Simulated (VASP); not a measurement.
Computed with PBEsol GGA, VASP's PBE PAW potentials (set 64) (plane waves; VASP 6.6.1).

VASP input:

### INCAR
```
# general
SYSTEM =I
PREC   =Accurate
ENCUT  =400   # plane-wave cut-off (eV)
LREAL  =.False.
LASPH  =.True.
ICHARG =11   # fixed density

# electronic loop
EDIFF  =1E-7
NELM   =100   # most electronic steps
ALGO   =Normal   # blocked Davidson
LMAXMIX=4   # l cut-off of mixed one-centre charges

# smearing
ISMEAR =0   # Gaussian
SIGMA  =0.05

# functional
GGA    =PS   # PBEsol

# output
LWAVE  =.False.
LCHARG =.False.
LORBIT =11   # lm-projected
```

### KPOINTS
```
k-points along high-symmetry lines
15
Line-mode
Reciprocal
  0.000000   0.000000   0.000000 ! GAMMA
  0.000000   0.500000   0.000000 ! X

  0.000000   0.500000   0.000000 ! X
  0.500000   0.500000   0.000000 ! M

  0.500000   0.500000   0.000000 ! M
  0.000000   0.000000   0.000000 ! GAMMA

  0.000000   0.000000   0.000000 ! GAMMA
  0.500000   0.500000   0.500000 ! R

  0.500000   0.500000   0.500000 ! R
  0.000000   0.500000   0.000000 ! X

  0.500000   0.500000   0.500000 ! R
  0.500000   0.500000   0.000000 ! M
```

**POSCAR**
```
I
1
    3.3760083703     0.0000000000     0.0000000000
   -0.0000000000     3.3760083703     0.0000000000
   -0.0000000000    -0.0000000000     3.3760083703
I
1
Direct
  0.0000000000   0.0000000000   0.0000000000
```

POTCAR, in this order: I (PBE.64 set). Program: vasp_std. Read from the step before: CHGCAR.

Output

### OUTCAR
```
 ion  position               nearest neighbor table
   1  0.000  0.000  0.000-
  LATTYP: Found a simple cubic cell.
 ALAT       =     3.3760083703
 Subroutine PRICEL returns:
 Original cell was already a primitive cell.
 Subroutine GETGRP returns: Found 48 space group operations
The static configuration has the point symmetry O_h .
The dynamic configuration has the point symmetry O_h .
 Subroutine INISYM returns: Found 48 space group operations
   k-points           NKPTS =     90   k-points in BZ     NKDIM =     90   number of bands    NBANDS=      7
   number of dos      NEDOS =    301   number of ions     NIONS =      1
   total plane-waves  NPLWV =  13824
   dimension x,y,z NGX =    24 NGY =   24 NGZ =   24
   dimension x,y,z NGXF=    48 NGYF=   48 NGZF=   48
   ions per type =               1
   PREC   = accura    normal or accurate (medium, high low for compatibility)
   ISTART =      0    job   : 0-new  1-cont  2-samecut
   ICHARG =     11    charge: 1-file 2-atom 10-const
   ISPIN  =      1    spin polarized calculation?
   LNONCOLLINEAR =      F non collinear calculations
   LSORBIT =      F    spin-orbit coupling
   INIWAV =      1    electr: 0-lowe 1-rand  2-diag
   ENCUT  =  400.0 eV  29.40 Ry    5.42 a.u.   5.51  5.51  5.51*2*pi/ulx,y,z
   NELM   =    100;   NELMIN=  2; NELMDL= -5     # of ELM steps
...
```

### OSZICAR
```
       N       E                     dE             d eps       ncg     rms          rms(c)
DAV:   1     0.211539905485E+02    0.21154E+02   -0.22014E+03  1260   0.560E+02
DAV:   2    -0.103683311846E+00   -0.21258E+02   -0.19883E+02  1701   0.866E+01
DAV:   3    -0.821153958110E+00   -0.71747E+00   -0.70468E+00  1407   0.190E+01
DAV:   4    -0.826647301849E+00   -0.54933E-02   -0.54931E-02  1904   0.228E+00
DAV:   5    -0.826698559972E+00   -0.51258E-04   -0.51258E-04  1575   0.167E-01
DAV:   6    -0.826699771660E+00   -0.12117E-05   -0.12120E-05  1869   0.242E-02
DAV:   7    -0.826699807099E+00   -0.35439E-07   -0.35299E-07  1631   0.352E-03
   1 F= -.82669981E+00 E0= -.82620544E+00  d E =-.988736E-03
```

File OUTCAR:
```
 val. band max:        4.2892237306   @ k =   0.0000   0.2857   0.0000

 cond. band min:       4.3740916421   @ k =   0.0000   0.3214   0.0000



 k-point     1 :       0.0000    0.0000    0.0000
  band No.  band energies     occupation
      1      -9.9495      2.00000
      2       3.8461      2.00000
      3       3.8461      2.00000
      4       3.8461      2.00000
      5       9.3313      0.00000
      6      10.3352      0.00000
      7      10.3352      0.00000

 k-point     2 :       0.0000    0.0357    0.0000
  band No.  band energies     occupation
      1      -9.9396      2.00000
      2       3.7321      2.00000
      3       3.8545      2.00000
      4       3.8545      2.00000
      5       9.3906      0.00000
      6      10.3472      0.00000
      7      10.4355      0.00000

 k-point     3 :       0.0000    0.0714    0.0000
  band No.  band energies     occupation
      1      -9.9102      2.00000
      2       3.4202      2.00000
      3       3.8794      2.00000
      4       3.8794      2.00000
      5       9.5236      0.00000
      6      10.3832      0.00000
      7      10.7499      0.00000

 k-point     4 :       0.0000    0.1071    0.0000
  band No.  band energies     occupation
      1      -9.8620      2.00000
      2       2.9755      2.00000
      3       3.9200      2.00000
      4       3.9200      2.00000
      5       9.6694      0.00000
      6      10.4426      0.00000
      7      11.2715      0.00000

 k-point     5 :       0.0000    0.1429    0.0000
  band No.  band energies     occupation
      1      -9.7962      2.00000
      2       2.4591      2.00000
      3       3.9749      2.00000
      4       3.9749      2.00000
      5       9.8164      0.00000
      6      10.5246      0.00000
      7      11.9438      0.00000

 k-point     6 :       0.0000    0.1786    0.0000
  band No.  band energies     occupation
      1      -9.7149      2.00000
      2       1.9151      2.00000
...
```

The density is held fixed in this step, so its total energy and stress have no physical meaning. The crystal is a metal: the "val. band max" and "cond. band min" are neighbouring points of the same bands, which cross the Fermi level between Γ and X, and their distance is no gap. The occupations and the Fermi level behind them come from the k-points of the path alone. Unless said otherwise, spin-orbit coupling is left out, though it shifts the bands of the heavy elements here.

The structure was generated: I was put into the simple-cubic type (Pm-3m), which need not be its known phase. It was relaxed first.
